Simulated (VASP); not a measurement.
# TmAu (Pm-3m) in VASP: single point with PBE+U

Aim: the single point of TmAu with PBE+U.

All numbers are computed with VASP 6.6.1; they aren't measurements. Logs are shortened: lines on timing, memory, paths and dates and some standing lists are left out, and cuts for length are marked.

## Step 1: The crystal as given

Symmetry: Pm-3m, No. 221, cubic system. Conventional cell: a = 3.516 Å, b = 3.516 Å, c = 3.516 Å, α = 90.00°, β = 90.00°, γ = 90.00°. Around Tm (site symmetry m-3m) lie 8 Au at 3.04 Å. Au (site symmetry m-3m) is surrounded by 8 Tm at 3.04 Å.

The cell comes from a database or a generator and needn't be the stable form of this composition.

## Step 2: Single point, PBE+U, collinear spin, typed start

The input, INCAR:

```
SYSTEM = TmAu
PREC = Accurate
ENCUT = 520
EDIFF = 1E-7
ISMEAR = 0
SIGMA = 0.05
LREAL = .FALSE.
LASPH = .TRUE.
NELM = 150
ALGO = Normal
ISIF = 2
LWAVE = .FALSE.
LCHARG = .TRUE.
ISPIN = 2
MAGMOM = 2 0
LORBIT = 11
LMAXMIX = 6
LDAU = .TRUE.
LDAUTYPE = 2
LDAUL = 3 -1
LDAUU = 6 0
LDAUJ = 0 0
LDAUPRINT = 1
GGA = PE
LELF = .TRUE.
LVHAR = .TRUE.
NBANDS = 28
```

The input, KPOINTS:

```
regular mesh
0
G
  8 8 8
  0 0 0
```

The input, POSCAR:

```
TmAu
1.0
    3.5159975167      0.0000000000      0.0000000000
    0.0000000000      3.5159975167      0.0000000000
    0.0000000000      0.0000000000      3.5159975167
Tm Au
1 1
Direct
    0.0000000000      0.0000000000      0.0000000000
    0.5000000000      0.5000000000      0.5000000000
```

Potentials or basis: VASP PAW PBE potentials, release 64 (Tm, Au).

Command:

```console
cat potpaw_PBE.64/Tm/POTCAR potpaw_PBE.64/Au/POTCAR > POTCAR
mpirun -np 1 vasp_std > vasp.out
```

OUTCAR:

```text
SYSTEM = TmAu
   PREC = Accurate
   ENCUT = 520
   EDIFF = 1E-7
   ISMEAR = 0
   LREAL = .FALSE.
   LASPH = .TRUE.
   NELM = 150
   ISIF = 2
   ISPIN = 2
   LORBIT = 11
   GGA = PE

 ion  position               nearest neighbor table
   1  0.000  0.000  0.000-   2 3.04   2 3.04   2 3.04   2 3.04   2 3.04   2 3.04   2 3.04   2 3.04

   2  0.500  0.500  0.500-   1 3.04   1 3.04   1 3.04   1 3.04   1 3.04   1 3.04   1 3.04   1 3.04

  LATTYP: Found a simple cubic cell.
 ALAT       =     3.5159975167

  Lattice vectors:

 A1 = (   3.5159975167,   0.0000000000,   0.0000000000)
 A2 = (   0.0000000000,   3.5159975167,   0.0000000000)
 A3 = (   0.0000000000,   0.0000000000,   3.5159975167)

Analysis of symmetry for initial positions (statically):
=====================================================================
 Subroutine PRICEL returns:
 Original cell was already a primitive cell.

 Routine SETGRP: Setting up the symmetry group for a
 simple cubic supercell.

 Subroutine GETGRP returns: Found 48 space group operations
 (whereof 48 operations were pure point group operations)
 out of a pool of 48 trial point group operations.

The static configuration has the point symmetry O_h .

Analysis of symmetry for dynamics (positions and initial velocities):
=====================================================================
 Subroutine PRICEL returns:
 Original cell was already a primitive cell.

 Routine SETGRP: Setting up the symmetry group for a
 simple cubic supercell.

 Subroutine GETGRP returns: Found 48 space group operations
 (whereof 48 operations were pure point group operations)
 out of a pool of 48 trial point group operations.

The dynamic configuration has the point symmetry O_h .

Analysis of structural, dynamic, and magnetic symmetry:
=====================================================================
 Subroutine PRICEL returns:
 Original cell was already a primitive cell.

 Routine SETGRP: Setting up the symmetry group for a
 simple cubic supercell.

 Subroutine GETGRP returns: Found 48 space group operations
 (whereof 48 operations were pure point group operations)
 out of a pool of 48 trial point group operations.

The overall configuration has the point symmetry O_h .

 Subroutine INISYM returns: Found 48 space group operations
 (whereof 48 operations are pure point group operations),
 and found     1 'primitive' translations

----------------------------------------------------------------------------------------

                                     Primitive cell

  volume of cell :      43.4656

  direct lattice vectors                    reciprocal lattice vectors
     3.515997517  0.000000000  0.000000000     0.284414308  0.000000000  0.000000000
     0.000000000  3.515997517  0.000000000     0.000000000  0.284414308  0.000000000
     0.000000000  0.000000000  3.515997517     0.000000000  0.000000000  0.284414308

  length of vectors
     3.515997517  3.515997517  3.515997517     0.284414308  0.284414308  0.284414308

  position of ions in fractional coordinates (direct lattice)
     0.000000000  0.000000000  0.000000000
     0.500000000  0.500000000  0.500000000

  ion indices of the primitive-cell ions
   primitive index   ion index
                 1           1
                 2           2

----------------------------------------------------------------------------------------

 KPOINTS: regular mesh

Automatic generation of k-mesh.
 Grid dimensions read from file:
 generate k-points for:    8    8    8

 Generating k-lattice:

  Cartesian coordinates                     Fractional coordinates (reciprocal lattice)
     0.035551788  0.000000000  0.000000000     0.125000000  0.000000000  0.000000000
[... 66 lines left out ...]
   ISYM   =      2    0-nonsym 1-usesym 2-fastsym
   POTIM  = 0.5000    time-step for ionic-motion
   TEBEG  =    0.0;   TEEND  =   0.0 temperature during run
   PSTRESS=    0.0 pullay stress
   NELECT =      34.0000    total number of electrons
   NUPDOWN=      -1.0000    fix difference up-down
   EMIN   =  10.00;   EMAX   =-10.00  energy-range for DOS
   EFERMI =   0.00;   METHOD = LEGACY
   ISMEAR =     0;   SIGMA  =   0.05  broadening in eV -4-tet -1-fermi 0-gaus
   EFERMI_NEDOS =   21; number of points for ismear=-14 and -15
   IALGO  =     38    algorithm
   IMIX   =      4    mixing-type and parameters
     AMIX     =   0.40;   BMIX     =  1.00
     AMIX_MAG =   1.60;   BMIX_MAG =  1.00
  volume/ion in A,a.u.               =      21.73       146.66
  Fermi-wavevector in a.u.,A,eV,Ry     =   1.508409  2.850481 30.957323  2.275299
  Thomas-Fermi vector in A             =   2.618867
   LORBIT       =     11    0 simple, 1 ext, 2 COOP (PROOUT), +10 PAW based schemes
 LDA+U is selected, type is set to LDAUTYPE =  2
   angular momentum for each species LDAUL =     3   -1
   U (eV)           for each species LDAUU =   6.0  0.0
   J (eV)           for each species LDAUJ =   0.0  0.0
   GGA     = PE    functional components
   LHFCALC =     F    Hartree Fock is set to
   AEXX    =    0.0000 exact exchange contribution
   IVDW    =     0    specifies the selected vdW correction
   LEPSILON=     F    determine dielectric tensor
   LRPA    =     F    only Hartree local field effects (RPA)
 spin polarized calculation
 Gauss-broadening in eV      SIGMA  =   0.05
  energy-cutoff  :      520.00
  volume of cell :       43.47
 maximum number of plane-waves:      1189
 NGX is ok and might be reduce to    28
   NGX = 13   NGY = 13   NGZ = 13

 number of electron      34.0000000 magnetization       2.0000000

atom =   1  type =  1  l = 3

 onsite density matrix

spin component  1

  0.8125 -0.0000  0.2322 -0.0000  0.0000 -0.0000 -0.0000
 -0.0000  0.9937 -0.0000  0.0000 -0.0000  0.0000  0.0000
  0.2322 -0.0000  0.6926 -0.0000  0.0000 -0.0000  0.0000
 -0.0000  0.0000 -0.0000  0.9924 -0.0000 -0.0000 -0.0000
  0.0000 -0.0000  0.0000 -0.0000  0.6926 -0.0000 -0.2322
 -0.0000  0.0000 -0.0000 -0.0000 -0.0000  0.5128  0.0000
 -0.0000  0.0000  0.0000 -0.0000 -0.2322  0.0000  0.8125

spin component  2

  0.9950 -0.0000 -0.0012  0.0000 -0.0000  0.0000  0.0000
 -0.0000  0.9953 -0.0000  0.0000  0.0000  0.0000  0.0000
 -0.0012 -0.0000  0.9957  0.0000 -0.0000  0.0000  0.0000
  0.0000  0.0000  0.0000  0.9941  0.0000 -0.0000 -0.0000
 -0.0000  0.0000 -0.0000  0.0000  0.9957  0.0000  0.0012
  0.0000  0.0000  0.0000 -0.0000  0.0000  0.9966  0.0000
  0.0000  0.0000  0.0000 -0.0000  0.0012  0.0000  0.9950

 occupancies and eigenvectors

  o =  0.5128  v =  0.6124  0.0000 -0.7906  0.0000 -0.0000  0.0000  0.0000  0.0000  0.0000  0.0000  0.0000  0.0000  0.0000  0.0000      0.0000  0.0000  0.0000  0.0000  0.0000  0.0000  0.0000  0.0000  0.0000  0.0000  0.0000  0.0000  0.0000  0.0000
  o =  0.5128  v =  0.0000 -0.0000  0.0000  0.0000  0.7906 -0.0024  0.6124  0.0000  0.0000  0.0000  0.0000  0.0000  0.0000  0.0000      0.0000  0.0000  0.0000  0.0000  0.0000  0.0000  0.0000  0.0000  0.0000  0.0000  0.0000  0.0000  0.0000  0.0000
  o =  0.5128  v =  0.0000 -0.0000  0.0000  0.0000  0.0019  1.0000  0.0014  0.0000  0.0000  0.0000  0.0000  0.0000  0.0000  0.0000      0.0000  0.0000  0.0000  0.0000  0.0000  0.0000  0.0000  0.0000  0.0000  0.0000  0.0000  0.0000  0.0000  0.0000
  o =  0.9924  v = -0.7906  0.0000 -0.6124  0.0000 -0.0000  0.0000  0.0000  0.0000  0.0000  0.0000  0.0000  0.0000  0.0000  0.0000      0.0000  0.0000  0.0000  0.0000  0.0000  0.0000  0.0000  0.0000  0.0000  0.0000  0.0000  0.0000  0.0000  0.0000
  o =  0.9924  v =  0.0000 -0.0000 -0.0000 -0.0172  0.6123 -0.0000 -0.7905  0.0000  0.0000  0.0000  0.0000  0.0000  0.0000  0.0000      0.0000  0.0000  0.0000  0.0000  0.0000  0.0000  0.0000  0.0000  0.0000  0.0000  0.0000  0.0000  0.0000  0.0000
  o =  0.9924  v =  0.0000 -0.0000  0.0000  0.9999  0.0106  0.0000 -0.0136  0.0000  0.0000  0.0000  0.0000  0.0000  0.0000  0.0000      0.0000  0.0000  0.0000  0.0000  0.0000  0.0000  0.0000  0.0000  0.0000  0.0000  0.0000  0.0000  0.0000  0.0000
  o =  0.9937  v =  0.0000  1.0000  0.0000  0.0000  0.0000  0.0000 -0.0000  0.0000  0.0000  0.0000  0.0000  0.0000  0.0000  0.0000      0.0000  0.0000  0.0000  0.0000  0.0000  0.0000  0.0000  0.0000  0.0000  0.0000  0.0000  0.0000  0.0000  0.0000
  o =  0.9941  v =  0.0000  0.0000  0.0000  0.0000  0.0000  0.0000  0.0000  0.7905 -0.0000  0.6123 -0.0001  0.0062 -0.0000 -0.0080      0.0000  0.0000  0.0000  0.0000  0.0000  0.0000  0.0000  0.0000  0.0000  0.0000  0.0000  0.0000  0.0000  0.0000
  o =  0.9941  v =  0.0000  0.0000  0.0000  0.0000  0.0000  0.0000  0.0000  0.0080  0.0000  0.0062  0.0073 -0.6123 -0.0000  0.7905      0.0000  0.0000  0.0000  0.0000  0.0000  0.0000  0.0000  0.0000  0.0000  0.0000  0.0000  0.0000  0.0000  0.0000
  o =  0.9941  v =  0.0000  0.0000  0.0000  0.0000  0.0000  0.0000  0.0000 -0.0000 -0.0000 -0.0000 -1.0000 -0.0045  0.0000  0.0058      0.0000  0.0000  0.0000  0.0000  0.0000  0.0000  0.0000  0.0000  0.0000  0.0000  0.0000  0.0000  0.0000  0.0000
  o =  0.9953  v =  0.0000  0.0000  0.0000  0.0000  0.0000  0.0000  0.0000  0.0000  1.0000 -0.0000 -0.0000  0.0000 -0.0000 -0.0000      0.0000  0.0000  0.0000  0.0000  0.0000  0.0000  0.0000  0.0000  0.0000  0.0000  0.0000  0.0000  0.0000  0.0000
  o =  0.9966  v =  0.0000  0.0000  0.0000  0.0000  0.0000  0.0000  0.0000 -0.0001  0.0000  0.0002  0.0000  0.7906  0.0012  0.6124      0.0000  0.0000  0.0000  0.0000  0.0000  0.0000  0.0000  0.0000  0.0000  0.0000  0.0000  0.0000  0.0000  0.0000
  o =  0.9966  v =  0.0000  0.0000  0.0000  0.0000  0.0000  0.0000  0.0000  0.6124 -0.0000 -0.7906  0.0000  0.0002  0.0001  0.0001      0.0000  0.0000  0.0000  0.0000  0.0000  0.0000  0.0000  0.0000  0.0000  0.0000  0.0000  0.0000  0.0000  0.0000
  o =  0.9966  v =  0.0000  0.0000  0.0000  0.0000  0.0000  0.0000  0.0000 -0.0000  0.0000  0.0001  0.0000 -0.0009  1.0000 -0.0007      0.0000  0.0000  0.0000  0.0000  0.0000  0.0000  0.0000  0.0000  0.0000  0.0000  0.0000  0.0000  0.0000  0.0000

 number of electron      34.0000027 magnetization      -1.4431708

 Free energy of the ion-electron system (eV)
  ---------------------------------------------------
  ext. energy  EPLUGINS =         0.00000000
  ---------------------------------------------------
  free energy    TOTEN  =        -6.37461271 eV

  energy without entropy =       -6.35017741  energy(sigma->0) =       -6.36239506

 E-fermi :   5.6753     XC(G=0): -11.6146

 val. band max:        5.6746843454   @ k =   0.5000   0.0000   0.0000
 cond. band min:       5.6764723566   @ k =   0.3750   0.0000   0.0000
 fundamental gap:      0.0017880113
 Fermi energy:         5.6753155649

 spin component 1

 k-point     1 :       0.0000    0.0000    0.0000
  band No.  band energies     occupation
      1     -44.2897      1.00000
      2     -17.5683      1.00000
      3     -17.5683      1.00000
      4     -17.5683      1.00000
      5      -2.1639      1.00000
      6      -0.0374      1.00000
[... 1481 lines left out ...]
     27      17.6763      0.00000
     28      18.1394      0.00000

 [... further k-points ...]

------------------------ aborting loop because EDIFF is reached ----------------------------------------

  FORCE on cell =-STRESS in cart. coord.  units (eV):
  Direction    XX          YY          ZZ          XY          YZ          ZX
  --------------------------------------------------------------------------------------
  -------------------------------------------------------------------------------------
  Total        1.6270633      1.6270633      1.6270633      0.0000000      0.0000000     -0.0000000
  in kB       59.9748763     59.9748763     59.9748763      0.0000000      0.0000000     -0.0000000
  external PRESSURE =      59.9748763 kB  Pullay stress =       0.0000000 kB

 VOLUME and BASIS-vectors are now :
 -----------------------------------------------------------------------------
  energy-cutoff  :      520.00
  volume of cell :       43.47
      direct lattice vectors                 reciprocal lattice vectors
     3.515997517  0.000000000  0.000000000     0.284414308  0.000000000  0.000000000
     0.000000000  3.515997517  0.000000000     0.000000000  0.284414308  0.000000000
     0.000000000  0.000000000  3.515997517     0.000000000  0.000000000  0.284414308

 POSITION                                       TOTAL-FORCE (eV/Angst)
 -----------------------------------------------------------------------------------
      0.00000      0.00000      0.00000         0.000000      0.000000      0.000000
      1.75800      1.75800      1.75800         0.000000      0.000000      0.000000
 -----------------------------------------------------------------------------------
    total drift:                               -0.000000      0.000000      0.000000

  FREE ENERGIE OF THE ION-ELECTRON SYSTEM (eV)
  ---------------------------------------------------
  free  energy   TOTEN  =        -6.3746127109 eV

  energy  without entropy=       -6.3501774086  energy(sigma->0) =       -6.36239506

 total charge

# of ion       s       p       d       f       tot
--------------------------------------------------
    1        2.168   6.011   0.428  12.468  21.076
    2        0.781   0.331   8.654   0.000   9.766
--------------------------------------------------
tot          2.950   6.342   9.082  12.468  30.842

 magnetization (x)

# of ion       s       p       d       f       tot
--------------------------------------------------
    1       -0.007   0.018  -0.002  -1.457  -1.448
    2        0.001   0.004   0.009   0.000   0.014
--------------------------------------------------
tot         -0.005   0.022   0.007  -1.457  -1.433
```

Wall time 5.4 min (1 thread of Intel Xeon Platinum 8488C (Sapphire Rapids), shared host); peak memory 0.25 GiB.

What came out:

```
Free energy                                           : -6.3746 eV
Pressure                                              : 6.0 GPa
Band gap on the k mesh                                : none (metal or under the smearing width)
Net moment                                            : -1.44 μB per cell
Site moments                                          : Tm -1.45; Au +0.01 μB
Valence electrons inside the program's atomic spheres : Tm 21.08; Au 9.77
```

Eigenvalues of the final occupation matrices:
```csv
site,spin,trace,eigenvalues
site 1 f,1,5.51,0.51 0.51 0.51 0.99 0.99 0.99 0.99
site 1 f,2,6.97,0.99 0.99 0.99 1.00 1.00 1.00 1.00
```

Caveat: the magnetic or orbital state may not be the lowest. Spin-orbit coupling is left out, which matters for the levels of Au, Tm.
